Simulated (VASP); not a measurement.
Consider the following.

```xyz
12
Lattice="5.4463 0.0000 0.0000 0.0000 3.8511 0.0000 0.0000 0.0000 26.6540" Properties=species:S:1:pos:R:3 pbc="T T T"
Zn     0.0000     0.0000    18.1409
Zn     2.7232     1.9256    16.2154
Zn     0.0000     0.0000    14.2898
Zn     2.7232     1.9256    12.3643
Zn     0.0000     0.0000    10.4387
Zn     2.7232     1.9256     8.5131
S      1.3616     0.0000    16.2154
S      4.0847     1.9256    18.1409
S      1.3616     0.0000    12.3643
S      4.0847     1.9256    14.2898
S      1.3616     0.0000     8.5131
S      4.0847     1.9256    10.4387
```

These are PBE GGA, VASP's PBE PAW potentials (set 64) (plane waves; VASP) values and carry that method's errors. Settings: PREC = Normal, EDIFF = 1E-5, 400 eV cut-off, 4×5×1 Γ-centred mesh, Gaussian smearing of 0.050 eV, potentials Zn S.

Q: The ions are relaxed. Which structure does the run end with?

A: 
```xyz
12
Lattice="5.4463 0.0000 0.0000 0.0000 3.8511 0.0000 0.0000 0.0000 26.6540" Properties=species:S:1:pos:R:3 pbc="T T T"
Zn     5.1553     0.0000    17.7179
Zn     2.8047     1.9256    16.3344
Zn     0.0728     0.0000    14.2401
Zn     2.7959     1.9256    12.4139
Zn     0.0816     0.0000    10.3197
Zn     2.4322     1.9256     8.9361
S      1.4395     0.0000    16.1961
S      4.0814     1.9256    18.2918
S      1.4237     0.0000    12.3198
S      4.1468     1.9256    14.3343
S      1.3582     0.0000     8.3623
S      4.1626     1.9256    10.4580
```

Q: How much energy does the relaxation gain?

A: The energy (σ→0) changes by -80.5 meV/atom, in 17 ionic steps.

The cell is a thin slab with vacuum, built from ZnS (zinc blende): (110) face.
